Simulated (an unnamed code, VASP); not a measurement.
**TaN (TaN(310) slab): VASP beside the unnamed code**

Aim: how closely do two programs agree when they are given the same cell, functional and k mesh? Of the first pair: The structure shown is the start of the unnamed-code relaxation below; VASP solves that cell, so the two are compared at the walk's first step.

Calculated with the unnamed code; plane waves, with VASP 6.6.1 beside it; PBE.

**1. The starting structure**

The cell holds 36 atoms: 18 N and 18 Ta. Cell: a = 4.420 Å, b = 6.989 Å, c = 26.881 Å, α = 90.0°, β = 90.0°, γ = 90.0°. It derives from TaN. Slab of TaN cut on (3 1 0), 11.9 A thick, 1 x 1 surface cells, both faces free; (so at first; earlier steps may have moved the atoms). Lattice constants are starting values near those of PBE. Vacuum lies along c.

As a file:

```xyz
36
Lattice="4.4200 0.0000 0.0000 0.0000 6.9886 0.0000 0.0000 0.0000 26.8807" Properties=species:S:1:pos:R:3
N     0.0000    6.2898    7.5000
N     2.2100    1.3978    8.1989
N     0.0000    3.4943    8.8978
N     2.2100    5.5909    9.5967
N     0.0000    0.6989   10.2956
N     2.2100    2.7955   10.9942
N     0.0000    4.8920   11.6931
N     2.2100    0.0000   12.3920
N     0.0000    2.0966   13.0909
N     2.2100    4.1932   13.7898
N     0.0000    6.2898   14.4887
N     2.2100    1.3978   15.1876
N     0.0000    3.4943   15.8865
N     2.2100    5.5909   16.5851
N     0.0000    0.6989   17.2840
N     2.2100    2.7955   17.9829
N     0.0000    4.8920   18.6818
N     2.2100    0.0000   19.3807
Ta    2.2100    6.2898    7.5000
Ta    0.0000    1.3978    8.1989
Ta    2.2100    3.4943    8.8978
Ta    0.0000    5.5909    9.5967
Ta    2.2100    0.6989   10.2956
Ta    0.0000    2.7955   10.9942
Ta    2.2100    4.8920   11.6931
Ta    0.0000    0.0000   12.3920
Ta    2.2100    2.0966   13.0909
Ta    0.0000    4.1932   13.7898
Ta    2.2100    6.2898   14.4887
Ta    0.0000    1.3978   15.1876
Ta    2.2100    3.4943   15.8865
Ta    0.0000    5.5909   16.5851
Ta    2.2100    0.6989   17.2840
Ta    0.0000    2.7955   17.9829
Ta    2.2100    4.8920   18.6818
Ta    0.0000    0.0000   19.3807
```

**2. The unnamed code: relaxation, PBE**

The unnamed code runs on its default PAW (the set named soft_2) files.

The two programs are compared at the cell with which this relaxation starts, whose forces are those of its first step.

File input.yaml:

```yaml
crystal:
  lattice:
    - [4.42, 0.0, 0.0]
    - [0.0, 6.98863, 0.0]
    - [0.0, 0.0, 26.88068]
  atoms:
    - { symbol: "N", position: [0.0, 0.9, 0.27901] }
    - { symbol: Ta, position: [0.5, 0.9, 0.27901] }
    - { symbol: Ta, position: [0.0, 0.2, 0.30501] }
    - { symbol: "N", position: [0.5, 0.2, 0.30501] }
    - { symbol: "N", position: [0.0, 0.5, 0.33101] }
    - { symbol: Ta, position: [0.5, 0.5, 0.33101] }
    - { symbol: Ta, position: [0.0, 0.8, 0.35701] }
    - { symbol: "N", position: [0.5, 0.8, 0.35701] }
    - { symbol: "N", position: [0.0, 0.1, 0.38301] }
    - { symbol: Ta, position: [0.5, 0.1, 0.38301] }
    - { symbol: Ta, position: [0.0, 0.4, 0.409] }
    - { symbol: "N", position: [0.5, 0.4, 0.409] }
    - { symbol: "N", position: [0.0, 0.7, 0.435] }
    - { symbol: Ta, position: [0.5, 0.7, 0.435] }
    - { symbol: Ta, position: [0.0, 0.0, 0.461] }
    - { symbol: "N", position: [0.5, 0.0, 0.461] }
    - { symbol: "N", position: [0.0, 0.3, 0.487] }
    - { symbol: Ta, position: [0.5, 0.3, 0.487] }
    - { symbol: Ta, position: [0.0, 0.6, 0.513] }
    - { symbol: "N", position: [0.5, 0.6, 0.513] }
    - { symbol: "N", position: [0.0, 0.9, 0.539] }
    - { symbol: Ta, position: [0.5, 0.9, 0.539] }
    - { symbol: Ta, position: [0.0, 0.2, 0.565] }
    - { symbol: "N", position: [0.5, 0.2, 0.565] }
    - { symbol: "N", position: [0.0, 0.5, 0.591] }
    - { symbol: Ta, position: [0.5, 0.5, 0.591] }
    - { symbol: Ta, position: [0.0, 0.8, 0.61699] }
    - { symbol: "N", position: [0.5, 0.8, 0.61699] }
    - { symbol: "N", position: [0.0, 0.1, 0.64299] }
    - { symbol: Ta, position: [0.5, 0.1, 0.64299] }
    - { symbol: Ta, position: [0.0, 0.4, 0.66899] }
    - { symbol: "N", position: [0.5, 0.4, 0.66899] }
    - { symbol: "N", position: [0.0, 0.7, 0.69499] }
    - { symbol: Ta, position: [0.5, 0.7, 0.69499] }
    - { symbol: Ta, position: [0.0, 0.0, 0.72099] }
    - { symbol: "N", position: [0.5, 0.0, 0.72099] }
kpoints:
  mp_grid: { grid: [5, 3, 1] }
hamiltonian:
  xc: pbe
scf:
  occupations: { method: fermi_dirac, width: 0.1 }
output:
  forces: true
relax:
  f_tol: 0.05
  max_steps: 120
```

Run with:

```sh
> dft run input.yaml --threads 6 --pin off --max-ram 102400MiB --backend cuda --events-out ev --progress --plain --runs-dir out
```

Numbers of over 12 decimals in the logs are rounded to 6 here.

Output:

```text
Engine: dft, x86_64-unknown-linux-gnu
Pseudopotentials: kind: paw
Pseudopotential: N, paw, valence charge 5, recommended cutoff 420 eV (normal), N.paw
Pseudopotential: Ta, paw, valence charge 13, recommended cutoff 420 eV (normal), Ta.paw
Functional definition: PBE
  parameter kappa = 0.804
  parameter beta = 0.066725
  exchange = pbe_x(kappa = kappa, mu = beta*pi^2/3)
  correlation = pbe_c(beta = beta)
device memory: the entry about to start is reckoned to put 13.6 GiB on a device that reports 78.6 GiB free
GPU FFT provider: cuFFT
GPU libraries: cuBLAS 13.8.2, cuFFT 12.4.0, cuSOLVER 12.3.4
Crystal: 36 atoms, lattice volume = 830.337 Å³
Basis set: ecut = 420 eV, 16245 PW (Γ), exchange–correlation on 60×96×360 points (8 copies of the dense FFT grid, shifted against one another)
Bands: 198, of which v1, the nominal top of the filled ones, is band 162 counted from 1 (161 counted from 0)
Symmetry: 4 space group operations
Space group: P21/m (ITA 11), of the structure as read, at distance tolerance 9.4e-5 Å
k-points: 6 of 15
Non-local potential: N, projectors of the file, l = 0: 2, l = 1: 2, l = 2: 1
Non-local potential: Ta, projectors of the file, l = 0: 3, l = 1: 2, l = 2: 2, l = 3: 1
PAW form: soft (Blöchl's): semilocal exchange-correlation on the pseudo side does not see the compensation charge
PAW one-centre angular grid: N, 110 points (default); XC on 64 Gauss nodes
PAW one-centre angular grid: Ta, 590 points (default); XC on 64 Gauss nodes
Initial density: superposition of atomic densities (neutral atoms: chi_scale 0, normalization atom), corrected by the library's trained network
Initial wavefunctions: pseudopotential atomic-orbital guess
GPU buffer pool allocated for 259200 grid points (all kernels)
GPU transforms: local potential and band sums: pruned to the plane-wave sphere, on 30×48×180
Functional: x = pbe(κ = 0.804, μ = 0.219515), c = pbe(β = 0.066725)
SCF iter   1: F=—  HF=-185715.036905 eV  |F-HF|=—  |Δ(HF+E_count)|=         —  Δρ=5.95e-3  dr2=2.82e0  ethr=1.77e-3  ⟨swp⟩=7.2  Hψ=5622  notcnv=0
preconditioner: auto → LDOS  [metal: Δε(μ)=0.026 eV  Ē_g=8.891 eV  σ=0.100 eV  W_gap=0.07  n_scr=176 (ndim 8)  ℏωp=17.3 eV  f_vac=0.466  D(μ)=18.29/eV (n_scr^D=118)  β→1.0]
SCF iter   2: F=—  HF=-185714.923082 eV  |F-HF|=—  |Δ(HF+E_count)|=   1.14e-1  Δρ=2.44e-3  dr2=2.06e-1  ethr=8.72e-4  ⟨swp⟩=2.8  Hψ=1625  notcnv=0
SCF iter   3: F=—  HF=-185714.914775 eV  |F-HF|=—  |Δ(HF+E_count)|=   8.31e-3  Δρ=5.71e-4  dr2=9.55e-3  ethr=6.36e-5  ⟨swp⟩=2.0  Hψ=1728  notcnv=0
SCF iter   4: F=—  HF=-185714.916354 eV  |F-HF|=—  |Δ(HF+E_count)|=   1.58e-3  Δρ=2.52e-4  dr2=7.29e-4  ethr=2.95e-6  ⟨swp⟩=2.5  Hψ=2117  notcnv=0
SCF iter   5: F=—  HF=-185714.916428 eV  |F-HF|=—  |Δ(HF+E_count)|=   7.38e-5  Δρ=8.30e-5  dr2=1.52e-4  ethr=2.25e-7  ⟨swp⟩=3.3  Hψ=2595  notcnv=0
SCF iter   6: F=-185714.916438 eV  HF=-185714.916445 eV  |F-HF|=6.75e-6  |Δ(HF+E_count)|=   1.69e-5  Δρ=3.15e-5  dr2=1.90e-5  ethr=1.93e-8  ⟨swp⟩=3.8  Hψ=4906  notcnv=0
SCF 1 converged in 6 iterations: F = -185714.916438 eV  dr2 = 1.90e-5
  greatest PAW one-centre occupation: 0.999 electrons in one spin orbital (limit 2), on the Ta atom at site 25 (counted from 0), in its partial waves of l = 0
relax step   1: F+E_penalty+E_count = -185714.91643801 eV  Δ(F+E_penalty+E_count) = +0.000e0 eV  max|allowed force component| = 3.343e0 eV/Å  Δτ_max = 0.0000 Å  (6 SCF iters, dr2 threshold 6.25e-5 eV, accepted)
[...]
relax step   8: F+E_penalty+E_count = -185718.91415494 eV  Δ(F+E_penalty+E_count) = +5.333e-2 eV  max|allowed force component| = 3.370e-1 eV/Å  Δτ_max = 0.0702 Å  (8 SCF iters, rejected (line search))
[...]
relax step   9: F+E_penalty+E_count = -185718.97629584 eV  Δ(F+E_penalty+E_count) = -8.814e-3 eV  max|allowed force component| = 8.427e-2 eV/Å  Δτ_max = 0.0351 Å  (8 SCF iters, accepted)
[...]
relax step  10: F+E_penalty+E_count = -185718.97200250 eV  Δ(F+E_penalty+E_count) = +4.293e-3 eV  max|allowed force component| = 1.716e-1 eV/Å  Δτ_max = 0.0319 Å  (7 SCF iters, rejected (line search))
[...]
relax step  11: F+E_penalty+E_count = -185718.98122778 eV  Δ(F+E_penalty+E_count) = -4.932e-3 eV  max|allowed force component| = 1.058e-2 eV/Å  Δτ_max = 0.0159 Å  (7 SCF iters, accepted)
SCF converged after 7 iterations
Free energy (F): -185718.981228 eV
Harris-Foulkes:  -185718.981228 eV  (|F-HF|=4.37e-9)
Internal energy: -185718.542237 eV  (E = F + TS)
E sigma→0 (E₀):  -185718.761732 eV
Entropy (-TS):   -0.438991 eV (-12.194 meV/atom)
Fermi energy:    7.831006 eV
--- Per-component energies (eV) ---
  E_band       = -5099.455502
  E_kinetic    = 8962.607950
  E_local      = -400347.766103  (includes V_loc(G=0)·N_el)
  E_nonlocal   = 1078.990770
  E_hartree    = 196325.485172
  E_xc         = -5023.417260
  E_vxc        = -5061.446802  (∫ρ·V_xc dr)
  E_paw        = -153432.540852  (= ΣΔE_a)
  E_vpaw       = -2382.790859  (= ΣTr[D̂ρ^β])
  E_aug_tail   = 0.004078  (compensation charges beyond the density's cutoff)
  E_ewald      = 166718.094009
  E_smearing   = -0.438991  (= −TS)
  E_closure    = -0.000000  (closes the sum)
  Σ components = -185718.981228   (vs F -185718.981228, Δ=0.00e0)
--- Forces (eV/Å), atoms counted from 1 ---
  atom   1  N      0.00000000     0.00438774    -0.00417948
  atom   2  Ta     0.00000000    -0.00146401     0.00202357
  atom   3  Ta     0.00000000     0.00234523     0.00028623
  atom   4  N      0.00000000     0.00354887     0.00209637
  atom   5  N      0.00000000    -0.00893222    -0.00680045
  atom   6  Ta     0.00000000     0.00383712    -0.00525813
  atom   7  Ta     0.00000000     0.00177480     0.00847012
  atom   8  N      0.00000000    -0.00429779     0.00402952
  atom   9  N      0.00000000     0.00165179    -0.00739299
  atom  10  Ta     0.00000000    -0.00037625     0.00420713
  atom  11  Ta     0.00000000     0.00613412    -0.00253293
  atom  12  N      0.00000000     0.00229688    -0.00245164
  atom  13  N      0.00000000    -0.00959279     0.00035900
  atom  14  Ta     0.00000000    -0.00584360    -0.00273462
  atom  15  Ta     0.00000000     0.00043926     0.01058349
  atom  16  N      0.00000000     0.00951594     0.00864658
  atom  17  N      0.00000000    -0.00685821    -0.00539005
  atom  18  Ta     0.00000000    -0.00972210     0.00021603
  atom  19  Ta     0.00000000     0.00972210    -0.00021603
  atom  20  N      0.00000000     0.00685821     0.00539005
  atom  21  N      0.00000000    -0.00951594    -0.00864658
  atom  22  Ta     0.00000000    -0.00043926    -0.01058349
  atom  23  Ta     0.00000000     0.00584360     0.00273462
  atom  24  N      0.00000000     0.00959279    -0.00035900
[...]
atom  29  N      0.00000000     0.00429779    -0.00402952
  atom  30  Ta     0.00000000    -0.00177480    -0.00847012
  atom  31  Ta     0.00000000    -0.00383712     0.00525813
  atom  32  N      0.00000000     0.00893222     0.00680045
  atom  33  N      0.00000000    -0.00354887    -0.00209637
  atom  34  Ta     0.00000000    -0.00234523    -0.00028623
  atom  35  Ta     0.00000000     0.00146401    -0.00202357
  atom  36  N      0.00000000    -0.00438774     0.00417948
  max |Σ_I F_I| component: 2.60e-18 eV/Å
--- Relaxed structure (11 steps of the walk, 8 accepted, 0 SCFs on fresh bases) ---
  F+E_penalty+E_count = -185718.98122778 eV   max|allowed force component| = 1.058e-2 eV/Å
  atoms:
    - { symbol: N, position: [0, 0.934413, 0.279297] }
    - { symbol: Ta, position: [0.5, 0.938560, 0.288889] }
    - { symbol: Ta, position: [0, 0.210192, 0.312236] }
    - { symbol: N, position: [0.5, 0.237292, 0.290686] }
    - { symbol: N, position: [0, 0.508246, 0.322513] }
    - { symbol: Ta, position: [0.5, 0.486740, 0.332235] }
    - { symbol: Ta, position: [0, 0.781071, 0.348421] }
    - { symbol: N, position: [0.5, 0.800648, 0.358477] }
    - { symbol: N, position: [0, 0.100569, 0.385984] }
    - { symbol: Ta, position: [0.5, 0.113892, 0.379580] }
    - { symbol: Ta, position: [0, 0.416148, 0.406245] }
    - { symbol: N, position: [0.5, 0.405111, 0.412431] }
    - { symbol: N, position: [0, 0.725215, 0.428747] }
    - { symbol: Ta, position: [0.5, 0.705908, 0.436910] }
    - { symbol: Ta, position: [0, 0.00747801, 0.465916] }
    - { symbol: N, position: [0.5, 0.010662, 0.455932] }
    - { symbol: N, position: [0, 0.313523, 0.484637] }
    - { symbol: Ta, position: [0.5, 0.287377, 0.493341] }
    - { symbol: Ta, position: [0, 0.612623, 0.506659] }
    - { symbol: N, position: [0.5, 0.586477, 0.515363] }
    - { symbol: N, position: [0, 0.889338, 0.544068] }
    - { symbol: Ta, position: [0.5, 0.892522, 0.534084] }
    - { symbol: Ta, position: [0, 0.194092, 0.563090] }
    - { symbol: N, position: [0.5, 0.174785, 0.571253] }
    - { symbol: N, position: [0, 0.494889, 0.587569] }
    - { symbol: Ta, position: [0.5, 0.483852, 0.593755] }
    - { symbol: Ta, position: [0, 0.786108, 0.620420] }
    - { symbol: N, position: [0.5, 0.799431, 0.614016] }
    - { symbol: N, position: [0, 0.099352, 0.641523] }
    - { symbol: Ta, position: [0.5, 0.118929, 0.651579] }
    - { symbol: Ta, position: [0, 0.413260, 0.667765] }
    - { symbol: N, position: [0.5, 0.391754, 0.677487] }
    - { symbol: N, position: [0, 0.662708, 0.709314] }
    - { symbol: Ta, position: [0.5, 0.689808, 0.687764] }
    - { symbol: Ta, position: [0, -0.038560, 0.711111] }
    - { symbol: N, position: [0.5, -0.034413, 0.720703] }
```

Wall time 14 s (1 × NVIDIA H100 80GB HBM3 with 6 threads of AMD EPYC 7R13 (Zen 3), shared host); peak memory 1.2 GiB.

Reading the cycles: dr2 is the Hartree energy of the density residual (eV), the measure of convergence; HF is the Harris–Foulkes estimate of the energy, which meets the free energy F at convergence.

**3. VASP: single point, PBE, start cell, pair 1**

The same cell, functional, mesh and smearing now go to VASP, with its own data sets.

Lines of VASP's logs that name or quote its potential files are left out.

File INCAR:

```
SYSTEM = TaN
PREC = Accurate
ENCUT = 520
EDIFF = 1E-06
NELM = 120
ISMEAR = -1
SIGMA = 0.1
LREAL = Auto
ALGO = Normal
GGA = PE
NBANDS = 172
LASPH = .TRUE.
LORBIT = 11
LWAVE = .FALSE.
LCHARG = .FALSE.
ISIF = 2
GGA_COMPAT = .FALSE.
KPAR = 4
```

File POSCAR:

```
TaN
1.0
    4.4200000000      0.0000000000      0.0000000000
    0.0000000000      6.9886300000      0.0000000000
    0.0000000000      0.0000000000     26.8806800000
N Ta
18 18
Direct
    0.0000000000      0.9000047220      0.2790107988
    0.5000000000      0.2000034342      0.3050108851
    0.0000000000      0.4999978537      0.3310109714
    0.5000000000      0.7999994276      0.3570110577
    0.0000000000      0.1000052944      0.3830111440
    0.5000000000      0.4000068683      0.4090000699
    0.0000000000      0.7000012878      0.4350001562
    0.5000000000      0.0000000000      0.4610002426
    0.0000000000      0.3000015740      0.4870003288
    0.5000000000      0.6000031480      0.5130004151
    0.0000000000      0.9000047220      0.5390005014
    0.5000000000      0.2000034342      0.5650005878
    0.0000000000      0.4999978537      0.5910006741
    0.5000000000      0.7999994276      0.6169896000
    0.0000000000      0.1000052944      0.6429896862
    0.5000000000      0.4000068683      0.6689897726
    0.0000000000      0.7000012878      0.6949898589
    0.5000000000      0.0000000000      0.7209899452
    0.5000000000      0.9000047220      0.2790107988
    0.0000000000      0.2000034342      0.3050108851
    0.5000000000      0.4999978537      0.3310109714
    0.0000000000      0.7999994276      0.3570110577
    0.5000000000      0.1000052944      0.3830111440
    0.0000000000      0.4000068683      0.4090000699
    0.5000000000      0.7000012878      0.4350001562
    0.0000000000      0.0000000000      0.4610002426
    0.5000000000      0.3000015740      0.4870003288
    0.0000000000      0.6000031480      0.5130004151
    0.5000000000      0.9000047220      0.5390005014
    0.0000000000      0.2000034342      0.5650005878
    0.5000000000      0.4999978537      0.5910006741
    0.0000000000      0.7999994276      0.6169896000
    0.5000000000      0.1000052944      0.6429896862
    0.0000000000      0.4000068683      0.6689897726
    0.5000000000      0.7000012878      0.6949898589
    0.0000000000      0.0000000000      0.7209899452
```

File KPOINTS:

```
Automatic mesh
0
Gamma
5 3 1
0 0 0
```

PAW data sets: N and Ta_pv (PBE family, release 64).

Run with:

```sh
> mpirun -np 4 vasp_std
```

Output:

```text
[banner, memory and clock lines left out]
running    4 mpi-ranks, on    1 nodes
[...]
LDA part: xc-table for (Slater+PW92), standard interpolation
 POSCAR, INCAR and KPOINTS ok, starting setup
[...]
entering main loop
       N       E                     dE             d eps       ncg     rms          rms(c)
DAV:   1     0.299273257374E+04    0.29927E+04   -0.15825E+05  2432   0.158E+03
DAV:   2    -0.185921349454E+03   -0.31787E+04   -0.31063E+04  2424   0.449E+02
DAV:   3    -0.433959620720E+03   -0.24804E+03   -0.24316E+03  2584   0.115E+02
DAV:   4    -0.445891317415E+03   -0.11932E+02   -0.11705E+02  2528   0.238E+01
[...]
DAV:  31    -0.385385274000E+03   -0.23467E-05   -0.94463E-08  1376   0.495E-04    0.180E-04
DAV:  32    -0.385385275007E+03   -0.10064E-05   -0.68675E-08  1376   0.301E-04    0.100E-04
DAV:  33    -0.385385275240E+03   -0.23365E-06   -0.24347E-08  1296   0.183E-04
   1 F= -.38538528E+03 E0= -.38506296E+03  d E =-.644637E+00
```

Parts of OUTCAR (step 3):

```text
  Total      -33.5184316    -18.8588088    -10.5828580      0.0000000     -6.4849007      0.0000000
  in kB      -64.6754863    -36.3890125    -20.4201525      0.0000000    -12.5129394      0.0000000
  external PRESSURE =     -40.4948838 kB  Pullay stress =       0.0000000 kB

 POSITION                                       TOTAL-FORCE (eV/Angst)
 -----------------------------------------------------------------------------------
      0.00000      6.28980      7.50000         0.000000      0.283002     -0.871763
      2.21000      1.39775      8.19890         0.000000      0.037545     -1.297940
      0.00000      3.49430      8.89780         0.000000      0.403063     -0.398802
      2.21000      5.59090      9.59670         0.000000      0.205717     -0.966484
      0.00000      0.69890     10.29560         0.000000      0.302217     -0.912803
      2.21000      2.79550     10.99420         0.000000      0.020742     -0.211619
      0.00000      4.89205     11.69310         0.000000     -0.184072      0.184640
      2.21000      0.00000     12.39200         0.000000     -0.058008     -0.002716
      0.00000      2.09660     13.09090         0.000000     -0.053446      0.368064
      2.21000      4.19320     13.78980         0.000000      0.053446     -0.368064
      0.00000      6.28980     14.48870         0.000000      0.058008      0.002716
      2.21000      1.39775     15.18760         0.000000      0.184072     -0.184640
      0.00000      3.49430     15.88650         0.000000     -0.020742      0.211619
      2.21000      5.59090     16.58510         0.000000     -0.302217      0.912803
[...]
-----------------------------------------------------------------------------------
    total drift:                                0.000000     -0.000020      0.000063

  FREE ENERGIE OF THE ION-ELECTRON SYSTEM (eV)
  ---------------------------------------------------
  free  energy   TOTEN  =      -385.3852752403 eV

  energy  without entropy=     -384.7406382172  energy(sigma->0) =     -385.06295673

[... 2 further parts left out ...]
[key lines of the parts left out:]
E-fermi :   2.3828
```

**4. Comparison**

Known differences besides the potentials themselves: the data sets hold 324 valence electrons in the unnamed code (on its default PAW (the set named soft_2) files) and 288 in VASP; the cutoff is 420 eV in the unnamed code and 520 eV in VASP (PREC = Accurate, projectors in real space). Total energies have different zeros and are not compared.

Forces on 8 of the 36 atoms, those with the largest forces and the largest differences (eV/Å; atoms numbered as in POSCAR):

| atom | unnamed code x, y, z | VASP x, y, z |
| --- | --- | --- |
| N2 | 0.000, 0.040, -1.280 | 0.000, 0.038, -1.298 |
| N17 | 0.000, -0.040, 1.280 | 0.000, -0.038, 1.298 |
| Ta19 | 0.000, 0.687, 3.343 | 0.000, 0.681, 3.319 |
| Ta20 | 0.000, -0.480, 2.000 | 0.000, -0.468, 1.973 |
| Ta22 | 0.000, -0.306, -1.194 | 0.000, -0.308, -1.206 |
| Ta34 | 0.000, 0.471, -0.408 | 0.000, 0.469, -0.382 |
| Ta35 | 0.000, 0.480, -2.000 | 0.000, 0.468, -1.973 |
| Ta36 | 0.000, -0.687, -3.343 | 0.000, -0.681, -3.319 |

The forces differ by 8.9 meV/Å r.m.s., which is 1.3 % of the r.m.s. force of 0.662 eV/Å (both taken over all components). Where the cell holds vacuum, a pressure given here is an average over it and none of the material.

**5. The unnamed code: relaxation, PBE**

This run makes the geometry at which the two programs are then compared.

The structure compared here is the end of the unnamed-code relaxation.

This is the run of step 2 again, met here at its other cell.

(Part 1 of 2 ends here.)

[Lines on the potential files, build, host, timing and source positions are cut from VASP's logs without a mark.]

[Logs are printed without paths, hosts, clocks, repeated set-up lines and the standing remarks that a program may print on its own settings, such as how far it seeks lower states.]

[Hosts, paths, dates, database ids (printed as entryN), source tags and the programs' standing remarks are cut or masked in the printed files.]

[VASP runs that did not converge can be left out without a line of their own.]
